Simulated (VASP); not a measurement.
# NaSe (F-43m) in VASP: notebook

NaSe is run at these levels: r2SCAN; tasks: single point, relaxation of cell and atoms.

All numbers are computed with VASP 6.6.1; they aren't measurements. Logs are shortened: lines on timing, memory, paths and dates and some standing lists are left out, and cuts for length are marked.

## 1. The cell of the first run

It takes space group F-43m (No. 216, cubic). Conventional cell: a = 6.524 Å, b = 6.524 Å, c = 6.524 Å, α = 90.00°, β = 90.00°, γ = 90.00°. Within 3.7 Å of Na (site symmetry -43m) lie 4 Se at 2.83 Å. Within 3.7 Å of Se (site symmetry -43m) lie 4 Na at 2.83 Å.

## 2. Single point, r2SCAN

The input, POSCAR:

```
NaSe
1.0
    0.0000000000      3.2620343568      3.2620343568
    3.2620343568      0.0000000000      3.2620343568
    3.2620343568      3.2620343568      0.0000000000
Na Se
1 1
Direct
    0.0000000000      0.0000000000      0.0000000000
    0.2500000000      0.2500000000      0.2500000000
```

The input, INCAR.step1:

```
SYSTEM = NaSe
ALGO     = Normal         ! electronic algorithm
EDIFF    = 1E-5           ! SCF threshold, eV
ENCUT    = 550            ! plane-wave cutoff, eV
GGA      = PE             ! functional
GGA_COMPAT= .FALSE.      
ISMEAR   = 0              ! smearing method
LASPH    = .TRUE.         ! aspherical terms in the spheres
LCHARG   = .FALSE.        ! write CHGCAR
LREAL    = .FALSE.        ! projectors in reciprocal space
LWAVE    = .TRUE.         ! write WAVECAR
NBANDS   = 14             ! bands
NELM     = 120            ! most SCF steps
PREC     = Accurate       ! precision mode
SIGMA    = 0.05           ! smearing width, eV
```

The input, INCAR.step2:

```
SYSTEM = NaSe
ALGO     = Normal         ! electronic algorithm
EDIFF    = 1E-6           ! SCF threshold, eV
ENCUT    = 550            ! plane-wave cutoff, eV
GGA_COMPAT= .FALSE.      
ISIF     = 2              ! what is computed and relaxed
ISMEAR   = 0              ! smearing method
ISTART   = 1            
LASPH    = .TRUE.         ! aspherical terms in the spheres
LCHARG   = .FALSE.        ! write CHGCAR
LMIXTAU  = .TRUE.       
LREAL    = .FALSE.        ! projectors in reciprocal space
LWAVE    = .FALSE.        ! write WAVECAR
METAGGA  = R2SCAN         ! meta-GGA
NBANDS   = 14             ! bands
NELM     = 120            ! most SCF steps
PREC     = Accurate       ! precision mode
SIGMA    = 0.05           ! smearing width, eV
```

The input, KPOINTS:

```
k-points
0
G
  6 6 6
  0 0 0
```

Potentials or basis: VASP PAW PBE potentials, release 64 (Na_pv, Se).

On the command line:

```console
> cat potpaw_PBE.64/Na_pv/POTCAR potpaw_PBE.64/Se/POTCAR > POTCAR
> cp INCAR.step1 INCAR
> mpirun -np 1 vasp_std > vasp.out
> cp INCAR.step2 INCAR
> mpirun -np 1 vasp_std > vasp.out
```

OUTCAR:

```text
SYSTEM = NaSe
   EDIFF = 1E-6
   ENCUT = 550
   ISIF = 2
   ISMEAR = 0
   ISTART = 1
   LASPH = .TRUE.
   LREAL = .FALSE.
   METAGGA = R2SCAN
   NELM = 120
   PREC = Accurate

 ion  position               nearest neighbor table
   1  0.000  0.000  0.000-
   2  0.250  0.250  0.250-

  LATTYP: Found a face centered cubic cell.
 ALAT       =     6.5240687136

  Lattice vectors:

 A1 = (   0.0000000000,   3.2620343568,   3.2620343568)
 A2 = (   3.2620343568,   0.0000000000,   3.2620343568)
 A3 = (   3.2620343568,   3.2620343568,   0.0000000000)

Analysis of symmetry for initial positions (statically):
=====================================================================
 Subroutine PRICEL returns:
 Original cell was already a primitive cell.

 Routine SETGRP: Setting up the symmetry group for a
 face centered cubic supercell.

 Subroutine GETGRP returns: Found 24 space group operations
 (whereof 24 operations were pure point group operations)
 out of a pool of 48 trial point group operations.

The static configuration has the point symmetry T_d .

Analysis of symmetry for dynamics (positions and initial velocities):
=====================================================================
 Subroutine PRICEL returns:
 Original cell was already a primitive cell.

 Routine SETGRP: Setting up the symmetry group for a
 face centered cubic supercell.

 Subroutine GETGRP returns: Found 24 space group operations
 (whereof 24 operations were pure point group operations)
 out of a pool of 48 trial point group operations.

The dynamic configuration has the point symmetry T_d .

 Subroutine INISYM returns: Found 24 space group operations
 (whereof 24 operations are pure point group operations),
 and found     1 'primitive' translations

----------------------------------------------------------------------------------------

                                     Primitive cell

  volume of cell :      69.4218

  direct lattice vectors                    reciprocal lattice vectors
     0.000000000  3.262034357  3.262034357    -0.153278582  0.153278582  0.153278582
     3.262034357  0.000000000  3.262034357     0.153278582 -0.153278582  0.153278582
     3.262034357  3.262034357  0.000000000     0.153278582  0.153278582 -0.153278582

  length of vectors
     4.613213228  4.613213228  4.613213228     0.265486291  0.265486291  0.265486291

  position of ions in fractional coordinates (direct lattice)
     0.000000000  0.000000000  0.000000000
     0.250000000  0.250000000  0.250000000

  ion indices of the primitive-cell ions
   primitive index   ion index
                 1           1
                 2           2

----------------------------------------------------------------------------------------

 KPOINTS: k-points

Automatic generation of k-mesh.
 Grid dimensions read from file:
 generate k-points for:    6    6    6

 Generating k-lattice:

  Cartesian coordinates                     Fractional coordinates (reciprocal lattice)
    -0.025546430  0.025546430  0.025546430     0.166666667  0.000000000  0.000000000
     0.025546430 -0.025546430  0.025546430     0.000000000  0.166666667  0.000000000
     0.025546430  0.025546430 -0.025546430     0.000000000  0.000000000  0.166666667

  Length of vectors
     0.044247715  0.044247715  0.044247715

  Shift w.r.t. Gamma in fractional coordinates (k-lattice)
     0.000000000  0.000000000  0.000000000

 Subroutine IBZKPT returns following result:
 ===========================================

 Found     16 irreducible k-points:

 Following reciprocal coordinates:
            Coordinates               Weight
  0.000000  0.000000  0.000000      1.000000
  0.166667  0.000000  0.000000      8.000000
  0.333333  0.000000  0.000000      8.000000
  0.500000  0.000000  0.000000      4.000000
  0.166667  0.166667  0.000000      6.000000
  0.333333  0.166667  0.000000     24.000000
[... 8 lines left out ...]
 -0.333333  0.333333  0.166667     24.000000
 -0.333333  0.500000  0.166667     12.000000
   k-points           NKPTS =     16   k-points in BZ     NKDIM =     16   number of bands    NBANDS=     14
   number of dos      NEDOS =    301   number of ions     NIONS =      2
   total plane-waves  NPLWV =  46656
   dimension x,y,z NGX =    36 NGY =   36 NGZ =   36
   dimension x,y,z NGXF=    72 NGYF=   72 NGZF=   72
   ions per type =               1   1
   NGX,Y,Z   is equivalent  to a cutoff of  12.97, 12.97, 12.97 a.u.
   NGXF,Y,Z  is equivalent  to a cutoff of  25.95, 25.95, 25.95 a.u.
 SYSTEM =  NaSe
   PREC   = accura    normal or accurate (medium, high low for compatibility)
   ISTART =      1    job   : 0-new  1-cont  2-samecut
   ICHARG =      0    charge: 1-file 2-atom 10-const
   ISPIN  =      1    spin polarized calculation?
   LNONCOLLINEAR =      F non collinear calculations
   LSORBIT =      F    spin-orbit coupling
   LASPH  =      T    aspherical Exc in radial PAW
   ENCUT  =  550.0 eV  40.42 Ry    6.36 a.u.   8.82  8.82  8.82*2*pi/ulx,y,z
   NELM   =    120;   NELMIN=  2; NELMDL=  0     # of ELM steps
   EDIFF  = 0.1E-05   stopping-criterion for ELM
   LREAL  =      F    real-space projection
   EDIFFG = 0.1E-04   stopping-criterion for IOM
   NSW    =      0    number of steps for IOM
   IBRION =     -1    ionic relax: 0-MD 1-quasi-New 2-CG
   NFREE  =      0    steps in history (QN), initial steepest desc. (CG)
   ISIF   =      2    stress and relaxation
   ISYM   =      2    0-nonsym 1-usesym 2-fastsym
   POTIM  = 0.5000    time-step for ionic-motion
   TEBEG  =    0.0;   TEEND  =   0.0 temperature during run
   PSTRESS=    0.0 pullay stress
   NELECT =      13.0000    total number of electrons
   NUPDOWN=      -1.0000    fix difference up-down
   EMIN   =  10.00;   EMAX   =-10.00  energy-range for DOS
   EFERMI =   0.00;   METHOD = LEGACY
   ISMEAR =     0;   SIGMA  =   0.05  broadening in eV -4-tet -1-fermi 0-gaus
   EFERMI_NEDOS =   21; number of points for ismear=-14 and -15
   IALGO  =     38    algorithm
   IMIX   =      4    mixing-type and parameters
     AMIX     =   0.40;   BMIX     =  1.00
     AMIX_MAG =   1.60;   BMIX_MAG =  1.00
  volume/ion in A,a.u.               =      34.71       234.24
  Fermi-wavevector in a.u.,A,eV,Ry     =   0.936607  1.769931 11.935476  0.877233
  Thomas-Fermi vector in A             =   2.063634
   LORBIT       =      0    0 simple, 1 ext, 2 COOP (PROOUT), +10 PAW based schemes
   METAGGA = R2SCAN    functional components
   LHFCALC =     F    Hartree Fock is set to
   AEXX    =    0.0000 exact exchange contribution
   IVDW    =     0    specifies the selected vdW correction
   LEPSILON=     F    determine dielectric tensor
   LRPA    =     F    only Hartree local field effects (RPA)
 non-spin polarized calculation
 Gauss-broadening in eV      SIGMA  =   0.05
  energy-cutoff  :      550.00
  volume of cell :       69.42
 maximum number of plane-waves:      2085
   NGX = 17   NGY = 17   NGZ = 17

 number of electron      12.9999994 magnetization

 Free energy of the ion-electron system (eV)
  ---------------------------------------------------
  ext. energy  EPLUGINS =         0.00000000
  ---------------------------------------------------
  free energy    TOTEN  =       -18.39801076 eV

  energy without entropy =      -18.38965967  energy(sigma->0) =      -18.39383521

 E-fermi :  -1.7780     XC(G=0):  -7.2761

 val. band max:       -1.7916437512   @ k =   0.3333   0.1667   0.0000
 cond. band min:      -1.7139335117   @ k =  -0.3333   0.1667   0.0000
 fundamental gap:      0.0777102395
 Fermi energy:        -1.7780073357

 k-point     1 :       0.0000    0.0000    0.0000
  band No.  band energies     occupation
      1     -24.6531      2.00000
      2     -24.6531      2.00000
      3     -24.6531      2.00000
      4     -13.0495      2.00000
      5      -1.5559      0.00000
      6      -1.5559      0.00000
      7      -1.5559      0.00000
      8       2.4476      0.00000
      9       7.6863      0.00000
     10       7.6863      0.00000
     11       7.6863      0.00000
     12       9.5152      0.00000
     13       9.5152      0.00000
     14      11.5961      0.00000

 k-point     2 :       0.1667    0.0000    0.0000
  band No.  band energies     occupation
      1     -24.6549      2.00000
      2     -24.6533      2.00000
      3     -24.6533      2.00000
      4     -12.9984      2.00000
      5      -2.0723      2.00000
      6      -1.5962      0.00000
      7      -1.5962      0.00000
      8       3.1696      0.00000
      9       7.2245      0.00000
     10       7.8226      0.00000
     11       7.8226      0.00000
     12       9.0113      0.00000
     13       9.0113      0.00000
     14      10.5612      0.00000

 k-point     3 :       0.3333    0.0000    0.0000
  band No.  band energies     occupation
      1     -24.6586      2.00000
      2     -24.6538      2.00000
      3     -24.6538      2.00000
      4     -12.8928      2.00000
      5      -2.8385      2.00000
      6      -1.6733      0.00307
      7      -1.6733      0.00307
      8       4.2525      0.00000
      9       6.7628      0.00000
     10       7.3749      0.00000
     11       7.3749      0.00000
     12       9.9348      0.00000
     13       9.9348      0.00000
     14      10.1164      0.00000

 k-point     4 :       0.5000    0.0000    0.0000
  band No.  band energies     occupation
      1     -24.6604      2.00000
      2     -24.6540      2.00000
      3     -24.6540      2.00000
      4     -12.8383      2.00000
      5      -3.1533      2.00000
      6      -1.7103      0.05566
      7      -1.7103      0.05565
      8       4.5994      0.00000
      9       6.6908      0.00000
     10       7.1061      0.00000
     11       7.1061      0.00000
     12      10.7492      0.00000
     13      11.5699      0.00000
     14      11.5699      0.00000

 k-point     5 :       0.1667    0.1667    0.0000
  band No.  band energies     occupation
      1     -24.6550      2.00000
      2     -24.6536      2.00000
      3     -24.6536      2.00000
      4     -12.9815      2.00000
      5      -2.0698      2.00000
      6      -1.6906      0.01341
      7      -1.6906      0.01341
      8       3.3846      0.00000
      9       6.9397      0.00000
     10       7.6976      0.00000
     11       8.1337      0.00000
[... 140 lines left out ...]
 k-point    14 :       0.5000    0.3333    0.1667
  band No.  band energies     occupation
      1     -24.6593      2.00000
      2     -24.6554      2.00000
      3     -24.6545      2.00000
      4     -12.8231      2.00000
      5      -2.7802      2.00000
      6      -2.1808      2.00000
      7      -1.8684      1.98945
      8       4.7904      0.00000
      9       6.3025      0.00000
     10       6.6619      0.00000
     11       8.4242      0.00000
     12       9.5199      0.00000
     13      11.5543      0.00000
     14      12.3823      0.00000

 k-point    15 :      -0.3333    0.3333    0.1667
  band No.  band energies     occupation
      1     -24.6599      2.00000
      2     -24.6560      2.00000
      3     -24.6548      2.00000
      4     -12.7869      2.00000
      5      -2.7927      2.00000
      6      -2.3798      2.00000
      7      -1.9591      2.00000
      8       5.0045      0.00000
      9       6.0848      0.00000
     10       7.2883      0.00000
     11       8.1062      0.00000
     12       9.8998      0.00000
     13      11.0863      0.00000
     14      12.2623      0.00000

 k-point    16 :      -0.3333    0.5000    0.1667
  band No.  band energies     occupation
      1     -24.6603      2.00000
      2     -24.6559      2.00000
      3     -24.6553      2.00000
      4     -12.7697      2.00000
      5      -2.7921      2.00000
      6      -2.3246      2.00000
      7      -2.1230      2.00000
      8       4.3897      0.00000
      9       6.2945      0.00000
     10       7.9519      0.00000
     11       8.0161      0.00000
     12      10.7794      0.00000
     13      11.7180      0.00000
     14      12.2233      0.00000

------------------------ aborting loop because EDIFF is reached ----------------------------------------

  FORCE on cell =-STRESS in cart. coord.  units (eV):
  Direction    XX          YY          ZZ          XY          YZ          ZX
  --------------------------------------------------------------------------------------
  -------------------------------------------------------------------------------------
  Total        0.0019359      0.0019359      0.0019359      0.0000000      0.0000000     -0.0000000
  in kB        0.0446783      0.0446783      0.0446783      0.0000000      0.0000000     -0.0000000
  external PRESSURE =       0.0446783 kB  Pullay stress =       0.0000000 kB

 VOLUME and BASIS-vectors are now :
 -----------------------------------------------------------------------------
  energy-cutoff  :      550.00
  volume of cell :       69.42
      direct lattice vectors                 reciprocal lattice vectors
     0.000000000  3.262034357  3.262034357    -0.153278582  0.153278582  0.153278582
     3.262034357  0.000000000  3.262034357     0.153278582 -0.153278582  0.153278582
     3.262034357  3.262034357  0.000000000     0.153278582  0.153278582 -0.153278582

 POSITION                                       TOTAL-FORCE (eV/Angst)
 -----------------------------------------------------------------------------------
      0.00000      0.00000      0.00000        -0.000000     -0.000000     -0.000000
      1.63102      1.63102      1.63102         0.000000      0.000000      0.000000
 -----------------------------------------------------------------------------------
    total drift:                               -0.000000     -0.000000     -0.000000

  FREE ENERGIE OF THE ION-ELECTRON SYSTEM (eV)
  ---------------------------------------------------
  free  energy   TOTEN  =       -18.3980107561 eV

  energy  without entropy=      -18.3896596727  energy(sigma->0) =      -18.39383521
```

It took 36 s on 1 thread of Intel Xeon 6975P-C (Granite Rapids), shared host; peak memory 0.22 GiB.

What came out:

```
Free energy            : -18.3980 eV
Pressure               : 0.0 GPa
Band gap on the k mesh : zero (an odd number of electrons rules out a gap without spin polarisation)
```

Caveat: the PAW data sets were made with another functional, which shifts forces and pressure a little.

## 3. Relaxation of cell and atoms, r2SCAN

This run uses another cell than the first one, of 32.77 Å³/atom.

The input, POSCAR:

```
NaSe
1.0
    0.0000000000      3.2000000000      3.2000000000
    3.2000000000      0.0000000000      3.2000000000
    3.2000000000      3.2000000000      0.0000000000
Na Se
1 1
Direct
    0.0000000000      0.0000000000      0.0000000000
    0.2500000000      0.2500000000      0.2500000000
```

The input, INCAR.step1:

```
SYSTEM = NaSe
PREC     = Accurate       ! precision mode
ENCUT    = 550            ! plane-wave cutoff, eV
ISMEAR   = 0              ! smearing method
SIGMA    = 0.05           ! smearing width, eV
LREAL    = .FALSE.        ! projectors in reciprocal space
LASPH    = .TRUE.         ! aspherical terms in the spheres
NELM     = 120            ! most SCF steps
GGA      = PE             ! functional
ALGO     = Normal         ! electronic algorithm
EDIFF    = 1E-5           ! SCF threshold, eV
LWAVE    = .TRUE.         ! write WAVECAR
LCHARG   = .FALSE.        ! write CHGCAR
GGA_COMPAT= .FALSE.      
IBRION   = 2              ! ionic algorithm
ISIF     = 3              ! what is computed and relaxed
EDIFFG   = -0.005         ! ionic threshold
NELMIN   = 4            
NSW      = 100            ! ionic steps
```

The input, INCAR.step2:

```
SYSTEM = NaSe
PREC     = Accurate       ! precision mode
ENCUT    = 550            ! plane-wave cutoff, eV
EDIFF    = 1E-7           ! SCF threshold, eV
ISMEAR   = 0              ! smearing method
SIGMA    = 0.05           ! smearing width, eV
LREAL    = .FALSE.        ! projectors in reciprocal space
LASPH    = .TRUE.         ! aspherical terms in the spheres
NELM     = 120            ! most SCF steps
ALGO     = Normal         ! electronic algorithm
ISIF     = 3              ! what is computed and relaxed
LWAVE    = .FALSE.        ! write WAVECAR
LCHARG   = .FALSE.        ! write CHGCAR
METAGGA  = R2SCAN         ! meta-GGA
LMIXTAU  = .TRUE.       
IBRION   = 2              ! ionic algorithm
NSW      = 80             ! ionic steps
EDIFFG   = -0.02          ! ionic threshold
ISTART   = 1            
GGA_COMPAT= .FALSE.      
NELMIN   = 4
```

The input, KPOINTS:

```
Automatic mesh
0
G
  6 6 6
  0 0 0
```

Potentials or basis: VASP PAW PBE potentials, release 64 (Na_pv, Se).

On the command line:

```console
> cat potpaw_PBE.64/Na_pv/POTCAR potpaw_PBE.64/Se/POTCAR > POTCAR
> cp INCAR.step1 INCAR
> mpirun -np 1 vasp_std > vasp.out
> cp INCAR.step2 INCAR
> mpirun -np 1 vasp_std > vasp.out
```

Wall time 2.3 min (1 thread of Intel Xeon 6975P-C (Granite Rapids), shared host); peak memory 0.22 GiB.

The run converged. Its results:

```
Free energy                           : -18.3978 eV
Relaxed volume                        : 34.77 Å³/atom
Relaxed cell                          : a = 4.616 Å, b = 4.616 Å, c = 4.616 Å, α = 60.00°, β = 60.00°, γ = 60.00°
Space group after relaxing (to 0.1 Å) : F-43m (No. 216)
Energy gained by relaxing             : 5.5 meV/atom
Ionic steps                           : 3
Pressure after relaxing               : 0.0 GPa
Band gap on the k mesh                : zero (an odd number of electrons rules out a gap without spin polarisation)
```

Step by step:
| step | energy change (eV) | largest force (eV/Å) | pressure (GPa) | volume (Å³) |
| --- | --- | --- | --- | --- |
| 1 | 0.0000 | 0.0000 | 1.01 | 65.54 |
| 2 | -0.0087 | 0.0000 | 0.49 | 67.52 |
| 3 | -0.0111 | 0.0000 | -0.02 | 69.55 |

Final structure:
```cif
data_structure
_symmetry_space_group_name_H-M 'P 1'
_symmetry_Int_Tables_number 1
_cell_length_a 4.6160
_cell_length_b 4.6160
_cell_length_c 4.6160
_cell_angle_alpha 60.000
_cell_angle_beta 60.000
_cell_angle_gamma 60.000
_cell_volume 69.55
loop_
_atom_site_label
_atom_site_type_symbol
_atom_site_fract_x
_atom_site_fract_y
_atom_site_fract_z
_atom_site_occupancy
Na1 Na 0.00000 0.00000 0.00000 1
Se1 Se 0.25000 0.25000 0.25000 1
```

Levels at points of the mesh, in eV from the Fermi level:
```tsv
k point	band 3	band 4	band 5	band 6	band 7	band 8	band 9	band 10
(0.00, 0.00, 0.00)	-22.88	-11.27	0.22	0.22	0.22	4.22	9.46	9.46
(0.50, 0.00, 0.00)	-22.88	-11.06	-1.37	0.07	0.07	6.37	8.46	8.88
(0.50, 0.50, 0.00)	-22.88	-10.99	-1.21	-0.27	-0.27	5.48	7.38	10.61
```

Caveat: the PAW data sets were made with another functional, which shifts forces and pressure a little.

The gap in the log of VASP goes by the Fermi energy; the results here count the filled bands.